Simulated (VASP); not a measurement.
# RbAgBr2 (R-3m) in VASP: single point with PBE

Aim: the single point of RbAgBr2 with PBE.

All numbers are computed with VASP 6.6.1; they aren't measurements. Logs are shortened: lines on timing, memory, paths and dates and some standing lists are left out, and cuts for length are marked.

**1. The cell of the first run**

Symmetry: R-3m, No. 166, trigonal system. The conventional cell has a = 4.441 Å, b = 4.441 Å, c = 21.960 Å, α = 90.00°, β = 90.00°, γ = 120.00°. Within 4.5 Å of Rb (site symmetry -3m) lie 6 Br at 3.37 Å and 6 Rb at 4.44 Å and 6 Ag at 4.47 Å. Ag (site symmetry -3m) has 6 Br at 2.95 Å within 3.9 Å. Within 3.9 Å of Br (site symmetry 3m) lie 3 Ag at 2.95 Å and 3 Rb at 3.37 Å and 3 Br at 3.90 Å.

**2. Single point, PBE**

File INCAR:

```
  PREC = Accurate
  ENCUT = 500
  EDIFF = 1E-6
  ISMEAR = 0
  SIGMA = 0.01
  LREAL = F
  LASPH = T
  NELM = 120
  ALGO = Normal
  ISIF = 2
  LWAVE = F
  LCHARG = F
  GGA = PE
  NBANDS = 25
  GGA_COMPAT = F
```

File KPOINTS:

```
regular mesh
0
Gamma
  6 6 6
```

File POSCAR:

```
RbAgBr2
1.0
    2.2206807698      1.2821106402      7.3199795562
   -2.2206807698      1.2821106402      7.3199795562
    0.0000000000     -2.5642212804      7.3199795562
Rb Ag Br
1 1 2
Direct
    1.0000000000      0.0000000000      0.0000000000
    0.5000000000      0.5000000000      0.5000000000
    0.2335097430      0.2335097430      0.2335097430
    0.7664902570      0.7664902570      0.7664902570
```

Potentials or basis: VASP PAW PBE potentials, release 64 (Rb_sv, Ag, Br).

Launch:

```bash
$ cat potpaw_PBE.64/Rb_sv/POTCAR potpaw_PBE.64/Ag/POTCAR potpaw_PBE.64/Br/POTCAR > POTCAR
$ mpirun -np 1 vasp_std > vasp.out
```

OUTCAR:

```text
PREC = Accurate
   ENCUT = 500
   EDIFF = 1E-6
   ISMEAR = 0
   LREAL = F
   LASPH = T
   NELM = 120
   ISIF = 2
   GGA = PE

 ion  position               nearest neighbor table
   1  0.000  0.000  0.000-   4 3.37   3 3.37   4 3.37   4 3.37   3 3.37   3 3.37   2 4.47   2 4.47
                             2 4.47   2 4.47   2 4.47   2 4.47
   2  0.500  0.500  0.500-   3 2.95   4 2.95   3 2.95   3 2.95   4 2.95   4 2.95   1 4.47   1 4.47
                             1 4.47   1 4.47   1 4.47   1 4.47
   3  0.234  0.234  0.234-   2 2.95   2 2.95   2 2.95   1 3.37   1 3.37   1 3.37
   4  0.766  0.766  0.766-   2 2.95   2 2.95   2 2.95   1 3.37   1 3.37   1 3.37

  LATTYP: Found a trigonal (rhomboedric) cell.
 ALAT       =     7.7561157468
 COS(alpha) =     0.8360491411

  Lattice vectors:

 A1 = (   2.2206807698,   1.2821106402,   7.3199795562)
 A2 = (  -2.2206807698,   1.2821106402,   7.3199795562)
 A3 = (   0.0000000000,  -2.5642212804,   7.3199795562)

Analysis of symmetry for initial positions (statically):
=====================================================================
 Subroutine PRICEL returns:
 Original cell was already a primitive cell.

 Routine SETGRP: Setting up the symmetry group for a
 trigonal (rhombohedral) supercell.

 Subroutine GETGRP returns: Found 12 space group operations
 (whereof 12 operations were pure point group operations)
 out of a pool of 12 trial point group operations.

The static configuration has the point symmetry D_3d.

Analysis of symmetry for dynamics (positions and initial velocities):
=====================================================================
 Subroutine PRICEL returns:
 Original cell was already a primitive cell.

 Routine SETGRP: Setting up the symmetry group for a
 trigonal (rhombohedral) supercell.

 Subroutine GETGRP returns: Found 12 space group operations
 (whereof 12 operations were pure point group operations)
 out of a pool of 12 trial point group operations.

The dynamic configuration has the point symmetry D_3d.

 Subroutine INISYM returns: Found 12 space group operations
 (whereof 12 operations are pure point group operations),
 and found     1 'primitive' translations

----------------------------------------------------------------------------------------

                                     Primitive cell

  volume of cell :     125.0468

  direct lattice vectors                    reciprocal lattice vectors
     2.220680770  1.282110640  7.319979556     0.225156180  0.129993981  0.045537468
    -2.220680770  1.282110640  7.319979556    -0.225156180  0.129993981  0.045537468
     0.000000000 -2.564221280  7.319979556     0.000000000 -0.259987963  0.045537468

  length of vectors
     7.756115747  7.756115747  7.756115747     0.263945831  0.263945831  0.263945831

  position of ions in fractional coordinates (direct lattice)
     0.000000000  0.000000000  0.000000000
     0.500000000  0.500000000  0.500000000
     0.233509743  0.233509743  0.233509743
     0.766490257  0.766490257  0.766490257

  ion indices of the primitive-cell ions
   primitive index   ion index
                 1           1
                 2           2
                 3           3
                 4           4

----------------------------------------------------------------------------------------

 KPOINTS: regular mesh

Automatic generation of k-mesh.
 Grid dimensions read from file:
 generate k-points for:    6    6    6

 Generating k-lattice:

  Cartesian coordinates                     Fractional coordinates (reciprocal lattice)
     0.037526030  0.021665664  0.007589578     0.166666667  0.000000000 -0.000000000
    -0.037526030  0.021665664  0.007589578     0.000000000  0.166666667 -0.000000000
     0.000000000 -0.043331327  0.007589578    -0.000000000 -0.000000000  0.166666667

  Length of vectors
     0.043990972  0.043990972  0.043990972

  Shift w.r.t. Gamma in fractional coordinates (k-lattice)
     0.000000000  0.000000000  0.000000000

 Subroutine IBZKPT returns following result:
 ===========================================

 Found     32 irreducible k-points:

 Following reciprocal coordinates:
            Coordinates               Weight
  0.000000  0.000000  0.000000      1.000000
  0.166667 -0.000000  0.000000      6.000000
  0.333333 -0.000000  0.000000      6.000000
  0.500000 -0.000000  0.000000      3.000000
  0.166667  0.166667  0.000000      6.000000
  0.333333  0.166667  0.000000     12.000000
[... 16 lines left out ...]
  0.500000  0.500000  0.166667      6.000000
 -0.333333  0.500000  0.166667     12.000000
 [... further k-points ...]
   k-points           NKPTS =     32   k-points in BZ     NKDIM =     32   number of bands    NBANDS=     25
   number of dos      NEDOS =    301   number of ions     NIONS =      4
   total plane-waves  NPLWV = 216000
   dimension x,y,z NGX =    60 NGY =   60 NGZ =   60
   dimension x,y,z NGXF=   120 NGYF=  120 NGZF=  120
   ions per type =               1   1   2
   NGX,Y,Z   is equivalent  to a cutoff of  12.86, 12.86, 12.86 a.u.
   NGXF,Y,Z  is equivalent  to a cutoff of  25.72, 25.72, 25.72 a.u.
 SYSTEM =  unknown system
   PREC   = accura    normal or accurate (medium, high low for compatibility)
   ISTART =      0    job   : 0-new  1-cont  2-samecut
   ICHARG =      2    charge: 1-file 2-atom 10-const
   ISPIN  =      1    spin polarized calculation?
   LNONCOLLINEAR =      F non collinear calculations
   LSORBIT =      F    spin-orbit coupling
   LASPH  =      T    aspherical Exc in radial PAW
   ENCUT  =  500.0 eV  36.75 Ry    6.06 a.u.  14.14 14.14 14.14*2*pi/ulx,y,z
   NELM   =    120;   NELMIN=  2; NELMDL= -5     # of ELM steps
   EDIFF  = 0.1E-05   stopping-criterion for ELM
   LREAL  =      F    real-space projection
   EDIFFG = 0.1E-04   stopping-criterion for IOM
   NSW    =      0    number of steps for IOM
   IBRION =     -1    ionic relax: 0-MD 1-quasi-New 2-CG
   NFREE  =      0    steps in history (QN), initial steepest desc. (CG)
   ISIF   =      2    stress and relaxation
   ISYM   =      2    0-nonsym 1-usesym 2-fastsym
   POTIM  = 0.5000    time-step for ionic-motion
   TEBEG  =    0.0;   TEEND  =   0.0 temperature during run
   PSTRESS=    0.0 pullay stress
   NELECT =      34.0000    total number of electrons
   NUPDOWN=      -1.0000    fix difference up-down
   EMIN   =  10.00;   EMAX   =-10.00  energy-range for DOS
   EFERMI =   0.00;   METHOD = LEGACY
   ISMEAR =     0;   SIGMA  =   0.01  broadening in eV -4-tet -1-fermi 0-gaus
   EFERMI_NEDOS =   21; number of points for ismear=-14 and -15
   IALGO  =     38    algorithm
   IMIX   =      4    mixing-type and parameters
     AMIX     =   0.40;   BMIX     =  1.00
     AMIX_MAG =   1.60;   BMIX_MAG =  1.00
  volume/ion in A,a.u.               =      31.26       210.96
  Fermi-wavevector in a.u.,A,eV,Ry     =   1.060580  2.004206 15.304249  1.124831
  Thomas-Fermi vector in A             =   2.195966
   LORBIT       =      0    0 simple, 1 ext, 2 COOP (PROOUT), +10 PAW based schemes
   GGA     = PE    functional components
   LHFCALC =     F    Hartree Fock is set to
   AEXX    =    0.0000 exact exchange contribution
   IVDW    =     0    specifies the selected vdW correction
   LEPSILON=     F    determine dielectric tensor
   LRPA    =     F    only Hartree local field effects (RPA)
 non-spin polarized calculation
 Gauss-broadening in eV      SIGMA  =   0.01
  energy-cutoff  :      500.00
  volume of cell :      125.05
 maximum number of plane-waves:      3195
 NGX is ok and might be reduce to    60
   NGX = 29   NGY = 29   NGZ = 29

 number of electron      34.0000002 magnetization

 Free energy of the ion-electron system (eV)
  ---------------------------------------------------
  ext. energy  EPLUGINS =         0.00000000
  ---------------------------------------------------
  free energy    TOTEN  =       -10.92808467 eV

  energy without entropy =      -10.92808467  energy(sigma->0) =      -10.92808467

 E-fermi :   0.9082     XC(G=0):  -8.3691

 val. band max:        0.7879951867   @ k =   0.5000   0.5000   0.5000
 cond. band min:       2.9722755928   @ k =   0.0000   0.0000   0.0000
 fundamental gap:      2.1842804060
 Fermi energy:         0.9081635795

 k-point     1 :       0.0000    0.0000    0.0000
  band No.  band energies     occupation
      1     -24.8470      2.00000
      2     -12.9581      2.00000
      3     -12.7328      2.00000
      4      -8.8996      2.00000
      5      -8.8996      2.00000
      6      -8.8330      2.00000
[... 17 lines left out ...]
     24       8.4307      0.00000
     25       9.1374      0.00000

 k-point     2 :       0.1667   -0.0000    0.0000
  band No.  band energies     occupation
      1     -24.8426      2.00000
      2     -12.9224      2.00000
      3     -12.7162      2.00000
      4      -8.9542      2.00000
      5      -8.9171      2.00000
      6      -8.8578      2.00000
[... 17 lines left out ...]
     24       8.8499      0.00000
     25       9.1340      0.00000

 k-point     3 :       0.3333   -0.0000    0.0000
  band No.  band energies     occupation
      1     -24.8339      2.00000
      2     -12.8311      2.00000
      3     -12.7034      2.00000
      4      -9.0552      2.00000
      5      -8.9518      2.00000
      6      -8.9040      2.00000
[... 17 lines left out ...]
     24       9.2866      0.00000
     25       9.3481      0.00000

 k-point     4 :       0.5000   -0.0000    0.0000
  band No.  band energies     occupation
      1     -24.8295      2.00000
      2     -12.7416      2.00000
      3     -12.7405      2.00000
      4      -9.1022      2.00000
      5      -8.9689      2.00000
      6      -8.9271      2.00000
[... 17 lines left out ...]
     24       9.1818      0.00000
     25       9.4324      0.00000
[... 477 lines left out ...]
 k-point    22 :      -0.1667    0.3333    0.1667
  band No.  band energies     occupation
      1     -24.8295      2.00000
      2     -12.7881      2.00000
      3     -12.6924      2.00000
      4      -9.0818      2.00000
      5      -8.9941      2.00000
      6      -8.9264      2.00000
[... 17 lines left out ...]
     24       9.2885      0.00000
     25       9.8748      0.00000

 k-point    23 :       0.5000    0.5000    0.1667
  band No.  band energies     occupation
      1     -24.8338      2.00000
      2     -12.8439      2.00000
      3     -12.6909      2.00000
      4      -9.0556      2.00000
      5      -8.9519      2.00000
      6      -8.8989      2.00000
[... 17 lines left out ...]
     24       8.9863      0.00000
     25       9.2024      0.00000

 k-point    24 :      -0.3333    0.5000    0.1667
  band No.  band energies     occupation
      1     -24.8295      2.00000
      2     -12.7766      2.00000
      3     -12.7054      2.00000
      4      -9.0797      2.00000
      5      -8.9958      2.00000
      6      -8.9216      2.00000
[... 17 lines left out ...]
     24       9.1326      0.00000
     25       9.9926      0.00000

 [... further k-points ...]

------------------------ aborting loop because EDIFF is reached ----------------------------------------

  FORCE on cell =-STRESS in cart. coord.  units (eV):
  Direction    XX          YY          ZZ          XY          YZ          ZX
  --------------------------------------------------------------------------------------
  -------------------------------------------------------------------------------------
  Total        0.6946150      0.6946150      0.5586312      0.0000000     -0.0000000      0.0000000
  in kB        8.8998361      8.8998361      7.1575272      0.0000000     -0.0000000      0.0000000
  external PRESSURE =       8.3190665 kB  Pullay stress =       0.0000000 kB

 VOLUME and BASIS-vectors are now :
 -----------------------------------------------------------------------------
  energy-cutoff  :      500.00
  volume of cell :      125.05
      direct lattice vectors                 reciprocal lattice vectors
     2.220680770  1.282110640  7.319979556     0.225156180  0.129993981  0.045537468
    -2.220680770  1.282110640  7.319979556    -0.225156180  0.129993981  0.045537468
     0.000000000 -2.564221280  7.319979556     0.000000000 -0.259987963  0.045537468

 POSITION                                       TOTAL-FORCE (eV/Angst)
 -----------------------------------------------------------------------------------
      0.00000      0.00000      0.00000        -0.000000      0.000000     -0.000000
      0.00000      0.00000     10.97997         0.000000      0.000000     -0.000000
      0.00000      0.00000      5.12786        -0.000000     -0.000000      0.004186
      0.00000      0.00000     16.83208        -0.000000      0.000000     -0.004186
 -----------------------------------------------------------------------------------
    total drift:                                0.000000      0.000000     -0.000000

  FREE ENERGIE OF THE ION-ELECTRON SYSTEM (eV)
  ---------------------------------------------------
  free  energy   TOTEN  =       -10.9280846729 eV

  energy  without entropy=      -10.9280846729  energy(sigma->0) =      -10.92808467
```

Run time: 9.3 min. Hardware: 1 thread of Intel Xeon 8259CL, shared host; peak memory 0.53 GiB.

Results:

- Free energy: -10.9281 eV
- Pressure: 0.8 GPa
- Largest force: 0.004 eV/Å
- Band gap on the k mesh: 2.18 eV (least direct gap 2.30 eV)

Forces in eV/Å, atoms in the order of the input:
```
Rb   0.000  0.000  0.000
Ag   0.000  0.000  0.000
Br   0.000  0.000  0.004
Br   0.000  0.000 -0.004
```

Levels at points of the mesh, in eV from the valence-band top:
```tsv
k point	band 14	band 15	band 16	band 17	band 18	band 19	band 20	band 21
(0.00, 0.00, 0.00)	-1.15	-0.98	-0.11	-0.11	2.18	4.87	5.62	7.02
(0.50, 0.00, 0.00)	-1.71	-1.57	-0.31	-0.04	4.24	4.88	6.04	7.20
(0.50, 0.50, 0.00)	-1.59	-1.45	-0.41	-0.14	3.87	4.98	5.31	8.04
(0.50, 0.50, 0.50)	-1.28	-1.28	0.00	0.00	3.23	4.29	5.10	6.78
```

A k mesh can miss the band edges.
